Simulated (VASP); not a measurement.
# TiSi5 in VASP: further runs, part 2 of 4

VASP 6.6.1. The steps go on from the part before.

### 3 Molecular dynamics, PBE

The input, INCAR:

```
PREC = Accurate
ENCUT = 520
EDIFF = 1E-5
ISMEAR = -1
SIGMA = 0.0862
LREAL = Auto
LASPH = T
NELM = 80
ALGO = Normal
ISIF = 2
LWAVE = F
LCHARG = F
GGA = PE
ISYM = 0
IBRION = 0
NSW = 40
POTIM = 3.0
TEBEG = 1000.0
TEEND = 1000.0
NELMIN = 4
RANDOM_SEED = 38990 0 0
MDALGO = 3
LANGEVIN_GAMMA = 15 15
```

The input, KPOINTS:

```
Automatic mesh
0
Gamma
  1 1 1
  0.25 0.25 0.25
```

The input, POSCAR:

```
TiSi5
1.0
    7.3792880000     -0.0073480000     -0.0270630000
   -0.0073480000      7.1740870000     -0.0200730000
   -0.0270630000     -0.0200730000      7.3139990000
Si Ti
20 4
Direct
    0.8878779358      0.7458516481      0.0026488322
    0.5856638068      0.4826368215      0.2952284867
    0.1026808240      0.7347463677      0.4605449442
    0.9812177752      0.1763759363      0.0572448189
    0.9909782466      0.0336074056      0.3214324560
    0.4196981417      0.7708417113      0.5554857279
    0.5237930524      0.6956410228      0.9399236464
    0.2439934329      0.4329730151      0.0613319542
    0.5283822786      0.4089289386      0.6817289911
    0.5935573110      0.0688494604      0.4278711156
    0.1719348772      0.0299955536      0.5920516516
    0.2225040042      0.3166073214      0.7668936856
    0.2621651868      0.7206468424      0.2065015355
    0.8992681051      0.4841898574      0.3320314739
    0.4473768069      0.2261457680      0.1644213035
    0.8736930888      0.9341508088      0.7537578142
    0.8034787941      0.6141938880      0.7065225554
    0.7562992141      0.8345296373      0.2565421800
    0.2302646287      0.9573563115      0.9763585673
    0.5124057371      0.0629417711      0.8606620448
    0.2898120717      0.4706824391      0.4231540771
    0.7409130673      0.4006698593      0.9999868445
    0.1279972812      0.6790454236      0.7892634631
    0.8991678142      0.2647809824      0.6205315218
```

Potentials or basis: VASP PAW PBE potentials, release 64 (Si, Ti_sv).

On the command line:

```console
> cat potpaw_PBE.64/Si/POTCAR potpaw_PBE.64/Ti_sv/POTCAR > POTCAR
> mpirun -np 1 vasp_std > vasp.out
```

OUTCAR:

```text
PREC = Accurate
   ENCUT = 520
   EDIFF = 1E-5
   ISMEAR = -1
   LREAL = Auto
   LASPH = T
   NELM = 80
   ISIF = 2
   GGA = PE
   ISYM = 0
   IBRION = 0
   NSW = 40
   POTIM = 3.0
   TEBEG = 1000.0
   NELMIN = 4

 ion  position               nearest neighbor table
   1  0.888  0.746  0.003-  18 2.19  16 2.27  23 2.42  17 2.43  22 2.70   7 2.74  19 2.95  14 3.06
                            13 3.14
   2  0.586  0.483  0.295-  15 2.30  14 2.33  21 2.38  22 2.52  18 2.84   9 2.91  13 3.01   7 3.05
                             8 3.06   6 3.07  10 3.13
   3  0.103  0.735  0.461-  13 2.21  21 2.36  11 2.37  23 2.45   6 2.45  14 2.51   5 2.52  17 2.99
                            18 3.04  16 3.09
   4  0.981  0.176  0.057-   5 2.19  22 2.43  19 2.49   8 2.67  16 2.92  12 2.96  14 3.04
   5  0.991  0.034  0.321-   4 2.19  18 2.29  11 2.38   3 2.52  24 2.83  10 3.05  13 3.13  19 3.14
[... 31 lines left out ...]
  23  0.128  0.679  0.789-   1 2.42   3 2.45  17 2.51  19 2.53  16 2.64  12 2.70   8 2.80   6 2.84
                            11 2.93
  24  0.899  0.265  0.621-  16 2.58  12 2.63  11 2.64  14 2.64  17 2.68   5 2.83   9 2.96  10 2.99

IMPORTANT INFORMATION: All symmetrisations will be switched off!
NOSYMM: (Re-)initialisation of all symmetry stuff for point group C_1.

----------------------------------------------------------------------------------------

                                     Primitive cell

  volume of cell :     387.1919

[... 364 lines left out ...]

------------------------ aborting loop because EDIFF is reached ----------------------------------------
[... 131 lines left out ...]
--------------------------------------- Ionic step       40  -------------------------------------------

 number of electron     128.0000001 magnetization

 Free energy of the ion-electron system (eV)
  ---------------------------------------------------
  ext. energy  EPLUGINS =         0.00000000
  ---------------------------------------------------
  free energy    TOTEN  =      -136.12746599 eV

  energy without entropy =     -135.85352136  energy(sigma->0) =     -135.99049367

 E-fermi :   8.5580     XC(G=0): -10.7938

 val. band max:        8.4640382961   @ k =   0.2500   0.2500   0.2500
 cond. band min:       8.6357356851   @ k =   0.2500   0.2500   0.2500
 fundamental gap:      0.1716973890
 Fermi energy:         8.5579906717

 k-point     1 :       0.2500    0.2500    0.2500
  band No.  band energies     occupation
      1     -48.3313      2.00000
      2     -48.2665      2.00000
      3     -48.0490      2.00000
      4     -47.8186      2.00000
      5     -24.6973      2.00000
      6     -24.6533      2.00000
[... 68 lines left out ...]
     75      10.1635      0.00000
     76      10.2530      0.00000
 [bands above 76 left out]

------------------------ aborting loop because EDIFF is reached ----------------------------------------

  FORCE on cell =-STRESS in cart. coord.  units (eV):
  Direction    XX          YY          ZZ          XY          YZ          ZX
  --------------------------------------------------------------------------------------
  -------------------------------------------------------------------------------------
  Total       -0.9474882      5.0764440     -1.6319849      3.8698246      4.3204282      1.6144914
  in kB       -3.9206501     21.0060244     -6.7530567     16.0131049     17.8776761      6.6806699
  external PRESSURE =       3.4441059 kB  Pullay stress =       0.0000000 kB
[... 45 lines left out ...]
  ENERGY OF THE ELECTRON-ION-THERMOSTAT SYSTEM (eV)
  ---------------------------------------------------
% ion-electron   TOTEN  =      -136.127466  see above
  kinetic energy EKIN   =         3.116858
  kin. lattice  EKIN_LAT=         0.000000  (temperature 1004.71 K)
  nose potential ES     =         0.000000
  nose kinetic   EPS    =         0.000000
  ---------------------------------------------------
  total energy   ETOTAL =      -133.010608 eV
```

OSZICAR:

```text
N       E                     dE             d eps       ncg     rms          rms(c)
DAV:   1     0.103951241037E+04    0.10395E+04   -0.55376E+04   154   0.158E+03
DAV:   2     0.119576123822E+02   -0.10276E+04   -0.99990E+03   154   0.414E+02
[... 419 lines left out ...]
DAV:   5    -0.136127844937E+03    0.20972E-03   -0.14958E-03   212   0.222E-01    0.167E-01
DAV:   6    -0.136127468863E+03    0.37607E-03   -0.15796E-03   204   0.223E-01    0.673E-02
DAV:   7    -0.136127470902E+03   -0.20387E-05   -0.47000E-04   212   0.953E-02    0.468E-02
DAV:   8    -0.136127463950E+03    0.69519E-05   -0.11483E-04   180   0.513E-02    0.266E-02
DAV:   9    -0.136127465988E+03   -0.20376E-05   -0.44534E-05   148   0.341E-02
     40 T=  1005. E= -.13301061E+03 F= -.13612747E+03 E0= -.13599049E+03  EK= 0.31169E+01 SP= 0.00E+00 SK= 0.00E+00
```

Run time: 44 min. Hardware: 1 thread of Intel Xeon 8259CL, shared host; peak memory 0.48 GiB.

Step by step:
```csv
step,potential energy change (eV),largest force (eV/Å),pressure (GPa),volume (Å³),temperature (K)
1,0.0000,3.2724,3.15,387.19,970
2,-0.1099,3.3439,2.91,387.19,1005
3,-0.3063,3.1735,2.55,387.19,1097
4,-0.5028,2.9363,2.19,387.19,1148
5,-0.7255,2.6168,1.79,387.19,1148
6,-0.9691,2.6101,1.42,387.19,1079
7,-1.1834,2.6149,1.05,387.19,1079
8,-1.3377,2.4584,0.80,387.19,1152
9,-1.5314,2.1950,0.55,387.19,1176
10,-1.6556,2.3793,0.45,387.19,1153
11,-1.7778,2.6327,0.31,387.19,1105
12,-1.9097,2.7754,0.20,387.19,1105
13,-2.0731,2.8807,0.11,387.19,1123
14,-2.2391,2.8232,0.03,387.19,1183
15,-2.3264,2.8108,0.02,387.19,1212
16,-2.4001,2.7258,0.04,387.19,1175
17,-2.5117,2.4957,0.02,387.19,1231
18,-2.5957,2.1929,0.00,387.19,1202
19,-2.6690,2.4180,0.03,387.19,1080
20,-2.7591,2.4449,0.06,387.19,1081
21,-2.8753,2.2824,0.09,387.19,1120
22,-2.9248,2.1367,0.19,387.19,1111
23,-2.8830,1.9045,0.44,387.19,1024
24,-2.8140,2.0356,0.66,387.19,871
25,-2.7464,2.0109,0.82,387.19,828
26,-2.6909,2.3141,0.93,387.19,832
27,-2.5773,2.5923,1.05,387.19,809
28,-2.4352,2.7149,1.25,387.19,735
29,-2.3223,2.6779,1.43,387.19,710
30,-2.2702,2.4650,1.51,387.19,744
31,-2.2577,2.8068,1.56,387.19,749
32,-2.2915,2.8148,1.47,387.19,725
33,-2.3428,2.6800,1.36,387.19,706
34,-2.3587,2.9074,1.33,387.19,695
35,-2.4159,3.2425,1.25,387.19,747
36,-2.4801,3.5573,1.16,387.19,775
37,-2.5445,3.8879,1.07,387.19,816
38,-2.6413,4.0419,0.85,387.19,894
39,-2.7729,4.0780,0.65,387.19,959
40,-2.9385,3.9211,0.34,387.19,1005
```

Caveat: the k points lie up to 0.88 Å⁻¹ apart.

(Part 2 of 4 ends here.)
